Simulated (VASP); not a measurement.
Data:

```
CELL_PARAMETERS angstrom
      1.49423    -2.58809     0.00000
      1.49423     2.58809     0.00000
      0.00000     0.00000     3.27064
ATOMIC_POSITIONS crystal
  Al 0.00000 0.00000 0.00000
  B  0.33333 0.66667 0.50000
  B  0.66667 0.33333 0.50000
```

Calculation: r2SCAN meta-GGA, VASP's PBE PAW potentials (set 64) (plane waves; VASP 6.6.1). Run with 600 eV cut-off, 12×12×10 Γ-centred mesh, first-order Methfessel-Paxton smearing of 0.10 eV, potentials Al B.

Energy and stress use the plane-wave basis of the starting cell.

**Question.** The ions, cell shape and volume at an external pressure of 20.0 GPa are relaxed. Give the cell that the relaxation ends in.

**Answer.** 
```
CELL_PARAMETERS angstrom
      1.46040    -2.52948     0.00000
      1.46040     2.52948     0.00000
      0.00000     0.00000     3.13723
ATOMIC_POSITIONS crystal
  Al 0.00000 0.00000 0.00000
  B  0.33333 0.66667 0.50000
  B  0.66667 0.33333 0.50000
```
Space group P6/mmm (191), at a tolerance of 0.03 Å.

**Question.** How do energy and volume change from the first to the last step?

**Answer.** The energy (σ→0) changes by +40.5 meV/atom and the volume by -8.4 %, in 8 ionic steps.

The compound is AlB2 in the AlB2 type structure. This run relaxes it under an external pressure of 20 GPa. Symmetry was kept, so distortions that lower it aren't found. The electron count is odd and the run is not spin-polarised, which forces a metal.
